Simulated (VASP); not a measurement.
Set up this calculation in VASP 6.6.1, as the native input.

| Property | Result |
| --- | --- |
| Task | single point |
| Functional | r2SCAN |
| Potentials or basis | VASP PAW PBE potentials, release 64 (La, Fe, As, O) |
| Cutoff | 520 eV |
| k mesh | 3 × 4 × 3 |
| Occupations | fermi-dirac, width 0.05 eV |
| Spin | no spin polarisation |
| Dipole correction | no |
| Further INCAR settings | ALGO = Normal; EDIFF = 1e-06; NBANDS = 40 |

The system is LaFeAsO.

```
La Fe As O
1.0
     5.52823    0.70256   -0.13637
    -0.17890    4.81447   -0.28323
    -0.10456    0.67948    5.46356
La Fe As O
2 2 2 2
Direct
  0.25493 0.67007 0.75945
  0.61667 0.13776 0.55433
  0.76570 0.66478 0.90986
  0.08209 0.53818 0.26156
  0.76186 0.14480 0.06082
  0.59709 0.65551 0.29665
  0.40210 0.29489 0.11655
  0.96379 0.30008 0.79176
```

The cell was built by a generator and needn't be a form met in nature.

These files were run (other wordings do the same):

POSCAR

```
LaFeAsO
1.0
    5.5282340000      0.7025620000     -0.1363670000
   -0.1789020000      4.8144660000     -0.2832260000
   -0.1045630000      0.6794780000      5.4635550000
La Fe As O
2 2 2 2
Direct
    0.2549310000      0.6700680000      0.7594460000
    0.6166670000      0.1377580000      0.5543310000
    0.7656980000      0.6647810000      0.9098630000
    0.0820880000      0.5381810000      0.2615630000
    0.7618630000      0.1448040000      0.0608200000
    0.5970920000      0.6555060000      0.2966530000
    0.4020980000      0.2948870000      0.1165530000
    0.9637950000      0.3000770000      0.7917590000
```

INCAR.step1

```
PREC = Accurate ; ENCUT = 520
ISMEAR = -1 ; SIGMA = 0.05
LREAL = False ; LASPH = True
NELM = 100 ; NBANDS = 40
GGA = PE ; ALGO = Normal
EDIFF = 1E-4 ; LWAVE = True
LCHARG = False
```

INCAR.step2

```
PREC = Accurate ; ENCUT = 520
EDIFF = 1E-6 ; ISMEAR = -1
SIGMA = 0.05 ; LREAL = False
LASPH = True ; NELM = 100
ALGO = Normal ; ISIF = 2
LWAVE = False ; LCHARG = False
METAGGA = R2SCAN ; LMIXTAU = True
NBANDS = 40 ; ISTART = 1
```

KPOINTS

```
Automatic mesh
0
Gamma
  3 4 3
```

Potentials or basis: VASP PAW PBE potentials, release 64 (La, Fe, As, O).

Run with:

```bash
$ cat potpaw_PBE.64/La/POTCAR potpaw_PBE.64/Fe/POTCAR potpaw_PBE.64/As/POTCAR potpaw_PBE.64/O/POTCAR > POTCAR
$ cp INCAR.step1 INCAR
$ mpirun -np 1 vasp_std > vasp.out
$ cp INCAR.step2 INCAR
$ mpirun -np 1 vasp_std > vasp.out
```

Results of the run:

The pressure is -1.5 GPa, the largest force is 2.251 eV/Å and the band gap on the k mesh is none (metal or under the smearing width).

Caveat: the k mesh is coarse (spacing up to 0.38 Å⁻¹), so the values aren't converged; the PAW data sets were made with another functional, which shifts forces and pressure a little; the run has no spin polarisation; semilocal functionals often make such compounds metallic where correlation or magnetic order opens a gap, which also shifts bond lengths.

Wall time 15 min on 1 thread of Intel(R) Xeon(R) Platinum 8559C (Emerald Rapids), on a shared host, peak memory 0.33 GiB.
